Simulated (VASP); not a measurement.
# CrBiF6 (R-3) in VASP: single point with r2SCAN+U

Aim: the single point of CrBiF6 with r2SCAN+U.

Program: VASP 6.6.1. These are calculated values, not measurements. Logs are shortened: lines on timing, memory, paths and dates and some standing lists are left out, and cuts for length are marked.

## Step 1: The crystal as given

Symmetry: R-3, No. 148, trigonal system. Conventional cell: a = 5.316 Å, b = 5.316 Å, c = 14.556 Å, α = 90.00°, β = 90.00°, γ = 120.00°. Bi (site symmetry -3) has 6 F at 2.31 Å as nearest neighbours. Around Cr (site symmetry -3) lie 6 F at 1.91 Å. F (site symmetry 1) is surrounded by 1 Cr at 1.91 Å.

The cell was built by a generator and needn't be a form met in nature.

## Step 2: Single point, r2SCAN+U

Input file POSCAR:

```
CrBiF6
1.0
    2.6578253400      4.6034885200      0.0000000000
   -2.6578253400      4.6034885200      0.0000000000
    0.0000000000     -3.0689926800      4.8520002600
Bi Cr F
1 1 6
Direct
    0.5000000000      0.5000000000      0.5000000000
    0.0000000000      0.0000000000      0.0000000000
    0.2200000000      0.6300000000      0.7750000000
    0.9250000000      0.2200000000      0.7750000000
    0.6300000000      0.9250000000      0.7750000000
    0.7800000000      0.3700000000      0.2250000000
    0.0750000000      0.7800000000      0.2250000000
    0.3700000000      0.0750000000      0.2250000000
```

Input file INCAR.step1:

```
  ALGO = Normal
  EDIFF = 1E-4
  ENCUT = 520
  GGA = PE
  ISMEAR = -1
  LASPH = True
  LCHARG = False
  LDAU = True
  LDAUJ = 0 0 0
  LDAUL = -1 2 -1
  LDAUTYPE = 2
  LDAUU = 0 5.5 0
  LMAXMIX = 4
  LREAL = False
  LWAVE = True
  NBANDS = 44
  NELM = 150
  PREC = Accurate
  SIGMA = 0.1
```

Input file INCAR.step2:

```
  ALGO = Normal
  EDIFF = 1E-6
  ENCUT = 520
  ISIF = 2
  ISMEAR = -1
  ISTART = 1
  LASPH = True
  LCHARG = False
  LDAU = True
  LDAUJ = 0 0 0
  LDAUL = -1 2 -1
  LDAUPRINT = 1
  LDAUTYPE = 2
  LDAUU = 0 5.5 0
  LMAXMIX = 4
  LMIXTAU = True
  LREAL = False
  LWAVE = False
  METAGGA = R2SCAN
  NBANDS = 44
  NELM = 150
  PREC = Accurate
  SIGMA = 0.1
```

Input file KPOINTS:

```
k-points
0
Gamma
  4 4 4
```

Potentials or basis: VASP PAW PBE potentials, release 64 (Bi_d, Cr_pv, F).

Run with:

```
$ cat potpaw_PBE.64/Bi_d/POTCAR potpaw_PBE.64/Cr_pv/POTCAR potpaw_PBE.64/F/POTCAR > POTCAR
$ cp INCAR.step1 INCAR
$ mpirun -np 1 vasp_std > vasp.out
$ cp INCAR.step2 INCAR
$ mpirun -np 1 vasp_std > vasp.out
```

OUTCAR:

```text
EDIFF = 1E-6
   ENCUT = 520
   ISIF = 2
   ISMEAR = -1
   ISTART = 1
   LASPH = True
   LREAL = False
   METAGGA = R2SCAN
   NELM = 150
   PREC = Accurate

 ion  position               nearest neighbor table
   1  0.500  0.500  0.500-   5 2.31   8 2.31   7 2.31   4 2.31   3 2.31   6 2.31
   2  0.000  0.000  0.000-   5 1.91   8 1.91   6 1.91   3 1.91   7 1.91   4 1.91
   3  0.220  0.630  0.775-   2 1.91   1 2.31
   4  0.925  0.220  0.775-   2 1.91   1 2.31
   5  0.630  0.925  0.775-   2 1.91   1 2.31
   6  0.780  0.370  0.225-   2 1.91   1 2.31
   7  0.075  0.780  0.225-   2 1.91   1 2.31
   8  0.370  0.075  0.225-   2 1.91   1 2.31

  LATTYP: Found a trigonal (rhomboedric) cell.
 ALAT       =     5.7411339946
 COS(alpha) =     0.5713651239

  Lattice vectors:

 A1 = (   2.6578253400,   1.5344958400,   4.8520002600)
 A2 = (  -2.6578253400,   1.5344958400,   4.8520002600)
 A3 = (   0.0000000000,  -3.0689926800,   4.8520002600)

Analysis of symmetry for initial positions (statically):
=====================================================================
 Subroutine PRICEL returns:
 Original cell was already a primitive cell.

 Routine SETGRP: Setting up the symmetry group for a
 trigonal (rhombohedral) supercell.

 Subroutine GETGRP returns: Found  6 space group operations
 (whereof  6 operations were pure point group operations)
 out of a pool of 12 trial point group operations.

The static configuration has the point symmetry S_6 .

Analysis of symmetry for dynamics (positions and initial velocities):
=====================================================================
 Subroutine PRICEL returns:
 Original cell was already a primitive cell.

 Routine SETGRP: Setting up the symmetry group for a
 trigonal (rhombohedral) supercell.

 Subroutine GETGRP returns: Found  6 space group operations
 (whereof  6 operations were pure point group operations)
 out of a pool of 12 trial point group operations.

The dynamic configuration has the point symmetry S_6 .

 Subroutine INISYM returns: Found  6 space group operations
 (whereof  6 operations are pure point group operations),
 and found     1 'primitive' translations

----------------------------------------------------------------------------------------

                                     Primitive cell

  volume of cell :     118.7311

  direct lattice vectors                    reciprocal lattice vectors
     2.657825340  4.603488520  0.000000000     0.188123724  0.108613283  0.068700196
    -2.657825340  4.603488520  0.000000000    -0.188123724  0.108613283  0.068700196
     0.000000000 -3.068992680  4.852000260     0.000000000  0.000000000  0.206100566

  length of vectors
     5.315650674  5.315650674  5.741134260     0.227831292  0.227831292  0.206100566

  position of ions in fractional coordinates (direct lattice)
     0.500000000  0.500000000  0.500000000
     0.000000000  0.000000000  0.000000000
     0.220000000  0.630000000  0.775000000
     0.925000000  0.220000000  0.775000000
     0.630000000  0.925000000  0.775000000
     0.780000000  0.370000000  0.225000000
     0.075000000  0.780000000  0.225000000
     0.370000000  0.075000000  0.225000000

  ion indices of the primitive-cell ions
   primitive index   ion index
                 1           1
                 2           2
                 3           3
                 4           4
                 5           5
                 6           6
                 7           7
                 8           8

----------------------------------------------------------------------------------------

 KPOINTS: k-points

Automatic generation of k-mesh.
 Grid dimensions read from file:
 generate k-points for:    4    4    4

 Generating k-lattice:

  Cartesian coordinates                     Fractional coordinates (reciprocal lattice)
     0.047030931  0.027153321  0.017175049     0.250000000  0.000000000 -0.000000000
    -0.047030931  0.027153321  0.017175049     0.000000000  0.250000000 -0.000000000
     0.000000000  0.000000000  0.051525142     0.000000000  0.000000000  0.250000000

  Length of vectors
     0.056957823  0.056957823  0.051525142

  Shift w.r.t. Gamma in fractional coordinates (k-lattice)
     0.000000000  0.000000000  0.000000000

 Subroutine IBZKPT returns following result:
 ===========================================

 Found     14 irreducible k-points:

 Following reciprocal coordinates:
            Coordinates               Weight
  0.000000  0.000000  0.000000      1.000000
  0.250000  0.000000  0.000000      6.000000
  0.500000  0.000000  0.000000      3.000000
  0.250000  0.250000  0.000000      6.000000
  0.500000  0.250000  0.000000      6.000000
 -0.250000  0.250000 -0.250000      6.000000
 -0.250000  0.250000  0.000000      6.000000
  0.500000  0.500000  0.000000      3.000000
  0.000000  0.000000  0.250000      2.000000
  0.250000  0.000000  0.250000      6.000000
  0.500000  0.000000  0.250000      6.000000
  0.250000  0.250000  0.250000      6.000000
  0.500000  0.250000  0.250000      6.000000
  0.000000  0.000000  0.500000      1.000000
   k-points           NKPTS =     14   k-points in BZ     NKDIM =     14   number of bands    NBANDS=     44
   number of dos      NEDOS =    301   number of ions     NIONS =      8
   total plane-waves  NPLWV =  76800
   dimension x,y,z NGX =    40 NGY =   40 NGZ =   48
   dimension x,y,z NGXF=    80 NGYF=   80 NGZF=   96
   ions per type =               1   1   6
   NGX,Y,Z   is equivalent  to a cutoff of  12.51, 12.51, 13.90 a.u.
   NGXF,Y,Z  is equivalent  to a cutoff of  25.02, 25.02, 27.80 a.u.
 SYSTEM =  unknown system
   PREC   = accura    normal or accurate (medium, high low for compatibility)
   ISTART =      1    job   : 0-new  1-cont  2-samecut
   ICHARG =      0    charge: 1-file 2-atom 10-const
   ISPIN  =      1    spin polarized calculation?
   LNONCOLLINEAR =      F non collinear calculations
   LSORBIT =      F    spin-orbit coupling
   LASPH  =      T    aspherical Exc in radial PAW
   ENCUT  =  520.0 eV  38.22 Ry    6.18 a.u.   9.88  9.88 10.67*2*pi/ulx,y,z
   NELM   =    150;   NELMIN=  2; NELMDL=  0     # of ELM steps
   EDIFF  = 0.1E-05   stopping-criterion for ELM
   LREAL  =      F    real-space projection
   EDIFFG = 0.1E-04   stopping-criterion for IOM
   NSW    =      0    number of steps for IOM
   IBRION =     -1    ionic relax: 0-MD 1-quasi-New 2-CG
   NFREE  =      0    steps in history (QN), initial steepest desc. (CG)
   ISIF   =      2    stress and relaxation
   ISYM   =      2    0-nonsym 1-usesym 2-fastsym
   POTIM  = 0.5000    time-step for ionic-motion
   TEBEG  =    0.0;   TEEND  =   0.0 temperature during run
   PSTRESS=    0.0 pullay stress
   NELECT =      69.0000    total number of electrons
   NUPDOWN=      -1.0000    fix difference up-down
   EMIN   =  10.00;   EMAX   =-10.00  energy-range for DOS
   EFERMI =   0.00;   METHOD = LEGACY
   ISMEAR =    -1;   SIGMA  =   0.10  broadening in eV -4-tet -1-fermi 0-gaus
   EFERMI_NEDOS =   21; number of points for ismear=-14 and -15
   IALGO  =     38    algorithm
   IMIX   =      4    mixing-type and parameters
     AMIX     =   0.40;   BMIX     =  1.00
     AMIX_MAG =   1.60;   BMIX_MAG =  1.00
  volume/ion in A,a.u.               =      14.84       100.15
  Fermi-wavevector in a.u.,A,eV,Ry     =   1.366165  2.581677 25.393999  1.866406
  Thomas-Fermi vector in A             =   2.492329
   LORBIT       =      0    0 simple, 1 ext, 2 COOP (PROOUT), +10 PAW based schemes
 LDA+U is selected, type is set to LDAUTYPE =  2
   angular momentum for each species LDAUL =    -1    2   -1
   U (eV)           for each species LDAUU =   0.0  5.5  0.0
   J (eV)           for each species LDAUJ =   0.0  0.0  0.0
   METAGGA = R2SCAN    functional components
   LHFCALC =     F    Hartree Fock is set to
   AEXX    =    0.0000 exact exchange contribution
   IVDW    =     0    specifies the selected vdW correction
   LEPSILON=     F    determine dielectric tensor
   LRPA    =     F    only Hartree local field effects (RPA)
 non-spin polarized calculation
  energy-cutoff  :      520.00
  volume of cell :      118.73
 maximum number of plane-waves:      3211
   NGX = 19   NGY = 19   NGZ = 21

atom =   2  type =  2  l = 2

 onsite density matrix

spin component  1

  0.4277 -0.2867 -0.0000  0.0357 -0.0000
 -0.2867  0.5265  0.0000 -0.0000  0.0357
 -0.0000  0.0000  0.0550 -0.0000  0.0000
  0.0357 -0.0000 -0.0000  0.5265  0.2867
 -0.0000  0.0357  0.0000  0.2867  0.4277

spin component  2

  0.4277 -0.2867 -0.0000  0.0357 -0.0000
 -0.2867  0.5265  0.0000 -0.0000  0.0357
 -0.0000  0.0000  0.0550 -0.0000  0.0000
  0.0357 -0.0000 -0.0000  0.5265  0.2867
 -0.0000  0.0357  0.0000  0.2867  0.4277

 occupancies and eigenvectors

  o =  0.0550  v =  0.0000 -0.0000  1.0000 -0.0000  0.0000  0.0000  0.0000  0.0000  0.0000  0.0000      0.0000  0.0000  0.0000  0.0000  0.0000  0.0000  0.0000  0.0000  0.0000  0.0000
  o =  0.0550  v =  0.0000  0.0000  0.0000  0.0000  0.0000  0.0000 -0.0000  1.0000 -0.0000  0.0000      0.0000  0.0000  0.0000  0.0000  0.0000  0.0000  0.0000  0.0000  0.0000  0.0000
  o =  0.1840  v = -0.5085 -0.4851 -0.0000 -0.4248  0.5707  0.0000  0.0000  0.0000  0.0000  0.0000      0.0000  0.0000  0.0000  0.0000  0.0000  0.0000  0.0000  0.0000  0.0000  0.0000
  o =  0.1840  v =  0.0000  0.0000  0.0000  0.0000  0.0000 -0.5085 -0.4851 -0.0000 -0.4248  0.5707      0.0000  0.0000  0.0000  0.0000  0.0000  0.0000  0.0000  0.0000  0.0000  0.0000
  o =  0.1840  v =  0.0000  0.0000  0.0000  0.0000  0.0000 -0.5707 -0.4248 -0.0000  0.4851 -0.5085      0.0000  0.0000  0.0000  0.0000  0.0000  0.0000  0.0000  0.0000  0.0000  0.0000
  o =  0.1840  v = -0.5707 -0.4248 -0.0000  0.4851 -0.5085  0.0000  0.0000  0.0000  0.0000  0.0000      0.0000  0.0000  0.0000  0.0000  0.0000  0.0000  0.0000  0.0000  0.0000  0.0000
  o =  0.7702  v =  0.0000  0.0000  0.0000  0.0000  0.0000 -0.4859  0.5095  0.0000 -0.5698 -0.4239      0.0000  0.0000  0.0000  0.0000  0.0000  0.0000  0.0000  0.0000  0.0000  0.0000
  o =  0.7702  v = -0.4859  0.5095  0.0000 -0.5698 -0.4239  0.0000  0.0000  0.0000  0.0000  0.0000      0.0000  0.0000  0.0000  0.0000  0.0000  0.0000  0.0000  0.0000  0.0000  0.0000
  o =  0.7702  v =  0.0000  0.0000  0.0000  0.0000  0.0000  0.4239 -0.5698 -0.0000 -0.5095 -0.4859      0.0000  0.0000  0.0000  0.0000  0.0000  0.0000  0.0000  0.0000  0.0000  0.0000
  o =  0.7702  v =  0.4239 -0.5698 -0.0000 -0.5095 -0.4859  0.0000  0.0000  0.0000  0.0000  0.0000      0.0000  0.0000  0.0000  0.0000  0.0000  0.0000  0.0000  0.0000  0.0000  0.0000

 number of electron      68.9999996 magnetization

 Free energy of the ion-electron system (eV)
  ---------------------------------------------------
  ext. energy  EPLUGINS =         0.00000000
  ---------------------------------------------------
  free energy    TOTEN  =      -107.21360066 eV

  energy without entropy =     -107.00881872  energy(sigma->0) =     -107.11120969

 E-fermi :   1.4507     XC(G=0):  -9.8063

 val. band max:        1.4317722626   @ k =  -0.2500   0.2500  -0.2500
 cond. band min:       1.4728396307   @ k =   0.5000   0.2500   0.2500
 fundamental gap:      0.0410673681
 Fermi energy:         1.4506526407

 k-point     1 :       0.0000    0.0000    0.0000
  band No.  band energies     occupation
      1     -43.4904      2.00000
      2     -42.8930      2.00000
      3     -42.8929      2.00000
      4     -23.1795      2.00000
      5     -23.1795      2.00000
      6     -23.1596      2.00000
[... 36 lines left out ...]
     43       8.7517      0.00000
     44      12.8139      0.00000
[... 570 lines left out ...]
      4     -23.1501      2.00000
      5     -23.1501      2.00000
      6     -22.9751      2.00000
[... 36 lines left out ...]
     43      10.4320      0.00000
     44      12.4455      0.00000

------------------------ aborting loop because EDIFF is reached ----------------------------------------

  FORCE on cell =-STRESS in cart. coord.  units (eV):
  Direction    XX          YY          ZZ          XY          YZ          ZX
  --------------------------------------------------------------------------------------
  -------------------------------------------------------------------------------------
  Total        0.4483873      0.4483873      0.3924085      0.0000978     -0.0000000     -0.0000000
  in kB        6.0506151      6.0506151      5.2952278      0.0013201     -0.0000004     -0.0000000
  external PRESSURE =       5.7988193 kB  Pullay stress =       0.0000000 kB

 VOLUME and BASIS-vectors are now :
 -----------------------------------------------------------------------------
  energy-cutoff  :      520.00
  volume of cell :      118.73
      direct lattice vectors                 reciprocal lattice vectors
     2.657825340  4.603488520  0.000000000     0.188123724  0.108613283  0.068700196
    -2.657825340  4.603488520  0.000000000    -0.188123724  0.108613283  0.068700196
     0.000000000 -3.068992680  4.852000260     0.000000000  0.000000000  0.206100566

 POSITION                                       TOTAL-FORCE (eV/Angst)
 -----------------------------------------------------------------------------------
      0.00000      3.06899      2.42600         0.000000     -0.000000     -0.000000
      0.00000      0.00000      0.00000         0.000000     -0.000000     -0.000000
     -1.08971      1.53450      3.76030         0.534526      0.178220     -0.510847
      1.87377      2.89253      3.76030        -0.421606      0.373803     -0.510847
     -0.78406      4.77996      3.76030        -0.112919     -0.552023     -0.510847
      1.08971      4.60349      1.09170        -0.534526     -0.178220      0.510847
     -1.87377      3.24546      1.09170         0.421606     -0.373803      0.510847
      0.78406      1.35803      1.09170         0.112919      0.552023      0.510847
 -----------------------------------------------------------------------------------
    total drift:                                0.000000     -0.000000      0.000000

  FREE ENERGIE OF THE ION-ELECTRON SYSTEM (eV)
  ---------------------------------------------------
  free  energy   TOTEN  =      -107.2136006562 eV

  energy  without entropy=     -107.0088187174  energy(sigma->0) =     -107.11120969
```

It took 4.5 min on 1 thread of Intel Xeon Platinum 8488C (Sapphire Rapids), shared host; peak memory 0.33 GiB.

What came out:

```
Free energy            : -107.2136 eV
Pressure               : 0.6 GPa
Largest force          : 0.761 eV/Å
Band gap on the k mesh : none (metal or under the smearing width)
```

Forces in eV/Å, atoms in the order of the input:
```
Bi   0.000  0.000  0.000
Cr   0.000  0.000  0.000
F    0.535  0.178 -0.511
F   -0.422  0.374 -0.511
F   -0.113 -0.552 -0.511
F   -0.535 -0.178  0.511
F    0.422 -0.374  0.511
F    0.113  0.552  0.511
```

Eigenvalues of the final occupation matrices:
```tsv
site	spin	trace	eigenvalues
site 2 d	1	1.96	0.06 0.18 0.18 0.77 0.77
site 2 d	2	1.96	0.06 0.18 0.18 0.77 0.77
```

Caveat: the PAW data sets were made with another functional, which shifts forces and pressure a little; spin-orbit coupling is left out, which moves the levels of the heavy elements; an odd number of electrons without spin polarisation forces a metal; a magnetic or distorted state may lie lower; the run has no spin polarisation; U without spin polarisation on a metal has little footing. Spin polarisation is off, so any magnetic state and its effect on volume and gap are missing.
